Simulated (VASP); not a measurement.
These are modified Becke-Johnson potential (mBJ), VASP's PBE PAW potentials (set 64) (plane waves; VASP 6.6.1) values and carry that method's errors.

A VASP calculation is set up with these files.

### POSCAR
```
Ge
1
    5.7197878834     0.0000000000     0.0000000000
    0.0000000000     4.1127962028     0.0000000000
    0.0000000000     0.0000000000     3.9865154334
Ge
4
Direct
  0.9973433897   0.0000000000   0.0000000000
  0.2526566103   0.0000000000   0.5000000000
  0.4973433897   0.5000000000   0.5000000000
  0.7526566103   0.5000000000   0.0000000000
```

**INCAR**
```
! general
SYSTEM  = Ge
PREC    = Accurate
ENCUT   = 400   ! plane-wave cut-off (eV)
LREAL   = .FALSE.   ! projection in real space or not
LASPH   = .TRUE.

! electronic loop
EDIFF   = 1E-6   ! SCF stop (eV)
NELM    = 200   ! most electronic steps
ALGO    = Normal   ! blocked Davidson
LMAXMIX = 4
LMIXTAU = .TRUE.

! smearing
ISMEAR  = 0   ! Gaussian
SIGMA   = 0.05

! functional
METAGGA = MBJ

! ions
ISIF    = 0

! output
LWAVE   = .FALSE.
LCHARG  = .FALSE.
LORBIT  = 11
```

**KPOINTS_OPT**
```
k-points along high-symmetry lines
15
Line-mode
Reciprocal
  0.000000   0.000000   0.000000 ! GAMMA
  0.500000   0.500000   0.000000 ! S

  0.000000   0.000000   0.000000 ! GAMMA
  0.000000   0.000000   0.500000 ! Z

  0.000000   0.000000   0.000000 ! GAMMA
  0.500000   0.000000   0.000000 ! X

  0.000000   0.000000   0.000000 ! GAMMA
  0.000000   0.500000   0.000000 ! Y

  0.000000   0.000000   0.000000 ! GAMMA
  0.500000   0.000000   0.500000 ! U

  0.000000   0.000000   0.000000 ! GAMMA
  0.000000   0.500000   0.500000 ! T

  0.500000   0.500000   0.000000 ! S
  0.500000   0.500000   0.500000 ! R

  0.000000   0.000000   0.500000 ! Z
  0.500000   0.500000   0.500000 ! R
```

### KPOINTS
```
Automatic mesh
0
Gamma
4 6 6
0 0 0
```

POTCAR, in this order: Ge_d (PBE.64 set). Program: vasp_std. Read from the step before: WAVECAR.

The resulting files:

OUTCAR:
```
 ion  position               nearest neighbor table
   1  0.997  0.000  0.000-   2 2.47   2 2.47   4 2.49   4 2.49
   2  0.253  0.000  0.500-   1 2.47   1 2.47   3 2.49   3 2.49
   3  0.497  0.500  0.500-   4 2.47   4 2.47   2 2.49   2 2.49
   4  0.753  0.500  0.000-   3 2.47   3 2.47   1 2.49   1 2.49
  LATTYP: Found a simple orthorhombic cell.
 ALAT       =     3.9865154334
 B/A-ratio  =     1.0316769799
 C/A-ratio  =     1.4347838304
 Subroutine PRICEL returns following result:
  LATTYP: Found a body centered orthorhombic cell.
 ALAT       =     3.9865154334
 B/A-ratio  =     1.0316769799
 C/A-ratio  =     1.4347838304
 Subroutine GETGRP returns: Found  8 space group operations
The static configuration has the point symmetry C_2v.
 The point group associated with its full space group is D_2h.
The dynamic configuration has the point symmetry C_2v.
 Subroutine INISYM returns: Found  8 space group operations
 Subroutine IBZKPT returns following result:
 Found     48 irreducible k-points:

 Following reciprocal coordinates:
            Coordinates               Weight
  0.000000  0.000000  0.000000      1.000000
  0.250000  0.000000  0.000000      2.000000
  0.500000  0.000000  0.000000      1.000000
  0.000000  0.166667  0.000000      2.000000
  0.250000  0.166667  0.000000      4.000000
  0.500000  0.166667  0.000000      2.000000
  0.000000  0.333333  0.000000      2.000000
  0.250000  0.333333  0.000000      4.000000
  0.500000  0.333333  0.000000      2.000000
  0.000000  0.500000  0.000000      1.000000
  0.250000  0.500000  0.000000      2.000000
  0.500000  0.500000  0.000000      1.000000
  0.000000  0.000000  0.166667      2.000000
  0.250000  0.000000  0.166667      4.000000
  0.500000  0.000000  0.166667      2.000000
  0.000000  0.166667  0.166667      4.000000
...
```

File OSZICAR:
```
       N       E                     dE             d eps       ncg     rms          rms(c)
DAV:   1     0.436782403768E+03    0.43678E+03   -0.69042E+00  3977   0.302E+01    0.250E+00
DAV:   2     0.436685892725E+03   -0.96511E-01   -0.27130E+00  3222   0.104E+01    0.199E+00
DAV:   3     0.437597242673E+03    0.91135E+00   -0.17202E-01  3821   0.402E+00    0.120E+00
DAV:   4     0.438776483468E+03    0.11792E+01   -0.34814E-01  3371   0.366E+00    0.339E-01
DAV:   5     0.438850887791E+03    0.74404E-01   -0.13405E-01  3331   0.295E+00    0.244E-01
DAV:   6     0.439073127661E+03    0.22224E+00   -0.86937E-03  3555   0.494E-01    0.835E-02
DAV:   7     0.439154147322E+03    0.81020E-01   -0.64070E-03  3315   0.393E-01    0.491E-02
DAV:   8     0.439186862273E+03    0.32715E-01   -0.34006E-03  3497   0.253E-01    0.292E-02
DAV:   9     0.439193977224E+03    0.71150E-02   -0.45358E-04  3831   0.253E-01    0.147E-02
DAV:  10     0.439205832195E+03    0.11855E-01   -0.19052E-04  3289   0.595E-02    0.572E-03
DAV:  11     0.439208138616E+03    0.23064E-02   -0.42840E-05  3027   0.421E-02    0.399E-03
DAV:  12     0.439209133993E+03    0.99538E-03   -0.92169E-06  2605   0.155E-02    0.225E-03
DAV:  13     0.439209570474E+03    0.43648E-03   -0.99313E-07  2280   0.105E-02    0.153E-03
DAV:  14     0.439208185965E+03   -0.13845E-02   -0.12425E-06  2186   0.559E-03    0.579E-04
DAV:  15     0.439208178536E+03   -0.74285E-05   -0.16916E-07  1718   0.348E-03    0.580E-04
DAV:  16     0.439207660214E+03   -0.51832E-03   -0.90759E-08  1666   0.163E-03    0.175E-04
DAV:  17     0.439207686231E+03    0.26017E-04   -0.29952E-08  1674   0.140E-03    0.244E-04
DAV:  18     0.439207332873E+03   -0.35336E-03   -0.13245E-08  1653   0.733E-04    0.601E-05
DAV:  19     0.439207391924E+03    0.59051E-04   -0.79724E-09  1668   0.868E-04    0.762E-05
DAV:  20     0.439207333998E+03   -0.57926E-04   -0.18391E-09  1660   0.366E-04    0.215E-05
DAV:  21     0.439207296325E+03   -0.37674E-04   -0.90867E-10  1668   0.226E-04    0.715E-06
DAV:  22     0.439207310090E+03    0.13765E-04   -0.33773E-10  1649   0.144E-04    0.159E-05
DAV:  23     0.439207303031E+03   -0.70588E-05   -0.10286E-10  1662   0.838E-05    0.834E-06
DAV:  24     0.439207298955E+03   -0.40763E-05   -0.53412E-11  1662   0.546E-05    0.796E-06
DAV:  25     0.439207298510E+03   -0.44482E-06   -0.28691E-11  1654   0.454E-05
   1 F= 0.43920730E+03 E0= 0.43920730E+03  d E =-.150988E-05
       N       E                     dE             ncg
       N       E                     dE             ncg
       N       E                     dE             ncg
```

File OUTCAR:
```
------------------------ aborting loop because EDIFF is reached ----------------------------------------
  volume of cell :       93.78
      direct lattice vectors                 reciprocal lattice vectors
     5.719787883  0.000000000  0.000000000     0.174831658  0.000000000  0.000000000
     0.000000000  4.112796203  0.000000000     0.000000000  0.243143582  0.000000000
     0.000000000  0.000000000  3.986515433     0.000000000  0.000000000  0.250845636
 POSITION                                       TOTAL-FORCE (eV/Angst)
 -----------------------------------------------------------------------------------
      5.70459      0.00000      0.00000         0.436220     -0.000000     -0.000000
      1.44514      0.00000      1.99326        -0.436220      0.000000      0.000000
      2.84470      2.05640      1.99326         0.436220     -0.000000     -0.000000
      4.30504      2.05640      0.00000        -0.436220     -0.000000      0.000000
 -----------------------------------------------------------------------------------
    total drift:                               -0.000000      0.000000      0.000000
  FREE ENERGIE OF THE ION-ELECTRON SYSTEM (eV)
  ---------------------------------------------------
  free  energy   TOTEN  =       439.2072985101 eV

  energy  without entropy=      439.2073000200  energy(sigma->0) =      439.20729927

     CMBJ =    1.0000

     CMBJA=   -0.0120

     CMBJB=    1.0230

     CMBJE=    0.5000

    CMBJ =    1.2131

 total charge

# of ion       s       p       d       tot
------------------------------------------
    1        0.997   1.216  10.016  12.229
    2        0.997   1.216  10.016  12.229
    3        0.997   1.216  10.016  12.229
    4        0.997   1.216  10.016  12.229
--------------------------------------------------
tot          3.986   4.866  40.064  48.916
```
(Selected blocks of OUTCAR.)

### OUTCAR
```
 val. band max:        4.8485446619   @ k =   0.0000   0.0000   0.0000

 cond. band min:       5.0844717699   @ k =   0.0000   0.0000   0.0000


 Fermi energy:         4.9664530238

 k-point     1 :       0.0000    0.0000    0.0000
  band No.  band energies     occupation
      1     -20.4166      2.00000
      2     -20.4032      2.00000
      3     -20.3899      2.00000
      4     -20.3786      2.00000
      5     -20.3695      2.00000
      6     -20.3192      2.00000
      7     -20.3179      2.00000
      8     -20.3165      2.00000
      9     -20.3150      2.00000
     10     -20.2157      2.00000
     11     -20.2155      2.00000
     12     -20.1865      2.00000
     13     -20.1687      2.00000
     14     -20.1643      2.00000
     15     -20.1514      2.00000
     16     -20.1439      2.00000
     17     -20.1233      2.00000
     18     -20.1205      2.00000
     19     -20.1132      2.00000
     20     -20.1013      2.00000
     21      -7.6594      2.00000
     22      -3.9329      2.00000
     23      -3.8349      2.00000
     24       1.6219      2.00000
     25       2.0063      2.00000
     26       4.5128      2.00000
     27       4.6843      2.00000
     28       4.8485      1.99915
     29       5.0845      0.00084
     30       5.7054      0.00000
     31       6.2126      0.00000
     32       7.3781      0.00000
     33       7.5393      0.00000

 k-point     2 :       0.2500    0.0000    0.0000
  band No.  band energies     occupation
      1     -20.4131      2.00000
      2     -20.3989      2.00000
      3     -20.3943      2.00000
      4     -20.3796      2.00000
      5     -20.3753      2.00000
      6     -20.3531      2.00000
      7     -20.3073      2.00000
      8     -20.3025      2.00000
      9     -20.2719      2.00000
     10     -20.2531      2.00000
     11     -20.2222      2.00000
     12     -20.1787      2.00000
     13     -20.1760      2.00000
     14     -20.1559      2.00000
     15     -20.1407      2.00000
...
```

mBJ is a potential without an energy functional, so only the levels count.

The compound is Ge in the diamond structure. This cell is a bulk cell without vacuum, strained to an orthorhombic shape: a/c is 1.435 and b/c is 1.032, against √2 and 1 in the cubic crystal.
